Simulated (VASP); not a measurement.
OSZICAR of a VASP run on MgB31N32:

OSZICAR:
```
...
RMM:   5    -0.558884711452E+03    0.11784E+00   -0.85689E-01   636   0.219E+00    0.306E+00
RMM:   6    -0.558888069582E+03   -0.33581E-02   -0.16134E-01   637   0.966E-01    0.148E+00
RMM:   7    -0.558881579769E+03    0.64898E-02   -0.47181E-02   638   0.475E-01    0.374E-01
RMM:   8    -0.558882628665E+03   -0.10489E-02   -0.17204E-02   637   0.301E-01    0.226E-01
RMM:   9    -0.558882896101E+03   -0.26744E-03   -0.37781E-03   640   0.138E-01    0.981E-02
RMM:  10    -0.558882896198E+03   -0.97532E-07   -0.64235E-04   637   0.565E-02    0.585E-02
RMM:  11    -0.558882939725E+03   -0.43527E-04   -0.32571E-04   636   0.409E-02    0.406E-02
RMM:  12    -0.558882931657E+03    0.80681E-05   -0.61633E-05   493   0.187E-02
   3 F= -.55888293E+03 E0= -.55887829E+03  d E =-.774545E+01  mag=     1.0000
       N       E                     dE             d eps       ncg     rms          rms(c)
DAV:   1    -0.558899643306E+03   -0.16704E-01   -0.17662E+00   738   0.328E+00    0.257E-01
RMM:   2    -0.558899522366E+03    0.12094E-03   -0.20116E-02   636   0.355E-01    0.141E-01
RMM:   3    -0.558899389358E+03    0.13301E-03   -0.24829E-03   636   0.128E-01    0.853E-02
RMM:   4    -0.558899307241E+03    0.82117E-04   -0.61110E-04   637   0.570E-02    0.463E-02
RMM:   5    -0.558899303136E+03    0.41042E-05   -0.16203E-04   605   0.283E-02    0.197E-02
RMM:   6    -0.558899303337E+03   -0.20090E-06   -0.37287E-05   423   0.122E-02
   4 F= -.55889930E+03 E0= -.55889427E+03  d E =-.776182E+01  mag=     1.0000
       N       E                     dE             d eps       ncg     rms          rms(c)
DAV:   1    -0.558901631903E+03   -0.23288E-02   -0.53718E-01   744   0.180E+00    0.141E-01
RMM:   2    -0.558901558356E+03    0.73546E-04   -0.56866E-03   636   0.193E-01    0.780E-02
RMM:   3    -0.558901510275E+03    0.48082E-04   -0.72930E-04   636   0.693E-02    0.470E-02
RMM:   4    -0.558901490536E+03    0.19739E-04   -0.17180E-04   624   0.305E-02    0.249E-02
RMM:   5    -0.558901490301E+03    0.23468E-06   -0.43927E-05   445   0.148E-02
   5 F= -.55890149E+03 E0= -.55889621E+03  d E =-.776401E+01  mag=     1.0000
       N       E                     dE             d eps       ncg     rms          rms(c)
DAV:   1    -0.559004539461E+03   -0.10305E+00   -0.24162E+02   665   0.444E+01    0.404E+00
RMM:   2    -0.559320186202E+03   -0.31565E+00   -0.47500E+00   636   0.606E+00    0.270E+00
RMM:   3    -0.559281269329E+03    0.38917E-01   -0.54082E-01   637   0.205E+00    0.164E+00
RMM:   4    -0.559268555839E+03    0.12713E-01   -0.12268E-01   640   0.859E-01    0.102E+00
RMM:   5    -0.559262136463E+03    0.64194E-02   -0.52502E-02   637   0.528E-01    0.481E-01
RMM:   6    -0.559262854744E+03   -0.71828E-03   -0.11098E-02   638   0.253E-01    0.231E-01
RMM:   7    -0.559262777804E+03    0.76939E-04   -0.26992E-03   640   0.114E-01    0.114E-01
RMM:   8    -0.559262863990E+03   -0.86186E-04   -0.72046E-04   643   0.585E-02    0.503E-02
RMM:   9    -0.559262877074E+03   -0.13084E-04   -0.17544E-04   638   0.273E-02    0.248E-02
RMM:  10    -0.559262877489E+03   -0.41505E-06   -0.28613E-05   434   0.122E-02
   6 F= -.55926288E+03 E0= -.55926208E+03  d E =-.361387E+00  mag=     1.0000
       N       E                     dE             d eps       ncg     rms          rms(c)
DAV:   1    -0.559526947600E+03   -0.26407E+00   -0.40336E+01   664   0.180E+01    0.155E+00
RMM:   2    -0.559567820442E+03   -0.40873E-01   -0.69239E-01   636   0.235E+00    0.745E-01
RMM:   3    -0.559568098615E+03   -0.27817E-03   -0.86802E-02   636   0.814E-01    0.447E-01
RMM:   4    -0.559567240582E+03    0.85803E-03   -0.17035E-02   643   0.321E-01    0.271E-01
RMM:   5    -0.559567233737E+03    0.68450E-05   -0.39911E-03   638   0.160E-01    0.122E-01
RMM:   6    -0.559567276997E+03   -0.43261E-04   -0.11318E-03   641   0.758E-02    0.694E-02
RMM:   7    -0.559567301702E+03   -0.24704E-04   -0.19569E-04   632   0.332E-02    0.305E-02
RMM:   8    -0.559567309103E+03   -0.74006E-05   -0.70541E-05   506   0.168E-02
   7 F= -.55956731E+03 E0= -.55956608E+03  d E =-.665819E+00  mag=     1.0000
       N       E                     dE             d eps       ncg     rms          rms(c)
DAV:   1    -0.559640177637E+03   -0.72876E-01   -0.19215E+01   680   0.125E+01    0.106E+00
RMM:   2    -0.559664413578E+03   -0.24236E-01   -0.37238E-01   636   0.171E+00    0.549E-01
RMM:   3    -0.559664658841E+03   -0.24526E-03   -0.43151E-02   636   0.582E-01    0.352E-01
RMM:   4    -0.559663936979E+03    0.72186E-03   -0.87522E-03   640   0.232E-01    0.170E-01
RMM:   5    -0.559663930430E+03    0.65494E-05   -0.16869E-03   641   0.106E-01    0.702E-02
RMM:   6    -0.559663949672E+03   -0.19242E-04   -0.42496E-04   647   0.477E-02    0.310E-02
RMM:   7    -0.559663959892E+03   -0.10220E-04   -0.10640E-04   598   0.228E-02    0.144E-02
RMM:   8    -0.559663960584E+03   -0.69287E-06   -0.20063E-05   418   0.946E-03
   8 F= -.55966396E+03 E0= -.55966273E+03  d E =-.966515E-01  mag=     1.0000
       N       E                     dE             d eps       ncg     rms          rms(c)
DAV:   1    -0.559665852450E+03   -0.18926E-02   -0.34440E-01   728   0.167E+00    0.140E-01
RMM:   2    -0.559666280333E+03   -0.42788E-03   -0.66489E-03   636   0.229E-01    0.729E-02
RMM:   3    -0.559666281108E+03   -0.77532E-06   -0.76398E-04   636   0.776E-02    0.466E-02
RMM:   4    -0.559666267258E+03    0.13850E-04   -0.15685E-04   639   0.311E-02    0.218E-02
RMM:   5    -0.559666267018E+03    0.24015E-06   -0.29651E-05   436   0.140E-02
   9 F= -.55966627E+03 E0= -.55966510E+03  d E =-.989579E-01  mag=     1.0000
       N       E                     dE             d eps       ncg     rms          rms(c)
DAV:   1    -0.559674751351E+03   -0.84841E-02   -0.38725E+00   696   0.555E+00    0.426E-01
RMM:   2    -0.559678037309E+03   -0.32860E-02   -0.66605E-02   636   0.720E-01    0.232E-01
RMM:   3    -0.559677971214E+03    0.66095E-04   -0.88249E-03   636   0.253E-01    0.142E-01
RMM:   4    -0.559677850989E+03    0.12022E-03   -0.21260E-03   640   0.107E-01    0.688E-02
RMM:   5    -0.559677865942E+03   -0.14954E-04   -0.33715E-04   649   0.459E-02    0.320E-02
RMM:   6    -0.559677870250E+03   -0.43075E-05   -0.81616E-05   513   0.198E-02
  10 F= -.55967787E+03 E0= -.55967675E+03  d E =-.116032E-01  mag=     1.0000
       N       E                     dE             d eps       ncg     rms          rms(c)
DAV:   1    -0.559679210267E+03   -0.13443E-02   -0.25299E-01   696   0.142E+00    0.108E-01
RMM:   2    -0.559679414305E+03   -0.20404E-03   -0.43066E-03   636   0.183E-01    0.585E-02
RMM:   3    -0.559679407626E+03    0.66788E-05   -0.57207E-04   636   0.644E-02    0.357E-02
RMM:   4    -0.559679399388E+03    0.82384E-05   -0.13744E-04   632   0.273E-02    0.173E-02
RMM:   5    -0.559679400164E+03   -0.77577E-06   -0.21288E-05   412   0.116E-02
  11 F= -.55967940E+03 E0= -.55967828E+03  d E =-.131331E-01  mag=     1.0000
       N       E                     dE             d eps       ncg     rms          rms(c)
DAV:   1    -0.559682903204E+03   -0.35038E-02   -0.83268E-01   704   0.259E+00    0.177E-01
RMM:   2    -0.559683715946E+03   -0.81274E-03   -0.12397E-02   636   0.311E-01    0.928E-02
RMM:   3    -0.559683745900E+03   -0.29954E-04   -0.17145E-03   641   0.110E-01    0.556E-02
RMM:   4    -0.559683739958E+03    0.59422E-05   -0.38374E-04   643   0.449E-02    0.252E-02
RMM:   5    -0.559683747202E+03   -0.72444E-05   -0.75344E-05   511   0.193E-02
  12 F= -.55968375E+03 E0= -.55968267E+03  d E =-.434704E-02  mag=     1.0000
       N       E                     dE             d eps       ncg     rms          rms(c)
DAV:   1    -0.559683801247E+03   -0.61289E-04   -0.15214E-02   752   0.350E-01    0.259E-02
RMM:   2    -0.559683818485E+03   -0.17238E-04   -0.24234E-04   636   0.437E-02    0.142E-02
RMM:   3    -0.559683819788E+03   -0.13030E-05   -0.34798E-05   477   0.155E-02    0.896E-03
RMM:   4    -0.559683819706E+03    0.81631E-07   -0.67662E-06   375   0.618E-03
  13 F= -.55968382E+03 E0= -.55968275E+03  d E =-.441954E-02  mag=     1.0000
       N       E                     dE             d eps       ncg     rms          rms(c)
DAV:   1    -0.559685394104E+03   -0.15743E-02   -0.35734E-01   680   0.169E+00    0.111E-01
RMM:   2    -0.559685709353E+03   -0.31525E-03   -0.48600E-03   636   0.195E-01    0.583E-02
RMM:   3    -0.559685725547E+03   -0.16194E-04   -0.74718E-04   642   0.702E-02    0.336E-02
RMM:   4    -0.559685730819E+03   -0.52726E-05   -0.17345E-04   639   0.291E-02    0.175E-02
RMM:   5    -0.559685734561E+03   -0.37421E-05   -0.26314E-05   432   0.124E-02
  14 F= -.55968573E+03 E0= -.55968467E+03  d E =-.191486E-02  mag=     1.0000
       N       E                     dE             d eps       ncg     rms          rms(c)
DAV:   1    -0.559685777808E+03   -0.46989E-04   -0.12463E-02   744   0.315E-01    0.215E-02
RMM:   2    -0.559685790087E+03   -0.12279E-04   -0.17680E-04   636   0.372E-02    0.117E-02
RMM:   3    -0.559685791134E+03   -0.10472E-05   -0.28283E-05   443   0.135E-02    0.700E-03
RMM:   4    -0.559685791335E+03   -0.20085E-06   -0.53808E-06   375   0.539E-03
  15 F= -.55968579E+03 E0= -.55968473E+03  d E =-.197163E-02  mag=     1.0000
       N       E                     dE             d eps       ncg     rms          rms(c)
DAV:   1    -0.559686186449E+03   -0.39532E-03   -0.16921E-01   704   0.114E+00    0.760E-02
RMM:   2    -0.559686340897E+03   -0.15445E-03   -0.24396E-03   636   0.137E-01    0.409E-02
RMM:   3    -0.559686341970E+03   -0.10726E-05   -0.33643E-04   638   0.487E-02    0.229E-02
RMM:   4    -0.559686342671E+03   -0.70126E-06   -0.73387E-05   555   0.198E-02
  16 F= -.55968634E+03 E0= -.55968529E+03  d E =-.551336E-03  mag=     1.0000
```

Task: Which electronic solver shows in the log?

Result: Each ionic step opens with blocked Davidson (DAV) and goes on with RMM-DIIS (RMM), the pattern of ALGO = Fast. The INCAR had ALGO = Fast.

Task: How was spin treated?

Result: Collinear spin (ISPIN = 2): the summary line carries one mag value, 1.00 μB in the cell.

Task: Can the final energy be trusted as converged?

Result: The calculation finished and met its thresholds. It stopped with EDIFF = 1E-5, NELM = 100, NSW = 60 and EDIFFG = -0.03 after 16 ionic steps (PBE GGA, plane waves, VASP's PBE PAW potentials (set 64)).  The cell is charged, with a uniform compensating background. The supercell is sampled at Γ alone, which is coarse: total energies, pressure and levels can be off, energies of defects by several tenths of an eV.

The cell is a supercell with a defect, built from BN (zinc blende): Mg_B, charge +2. The total moment is imposed (NUPDOWN), so this need not be the lowest spin state.
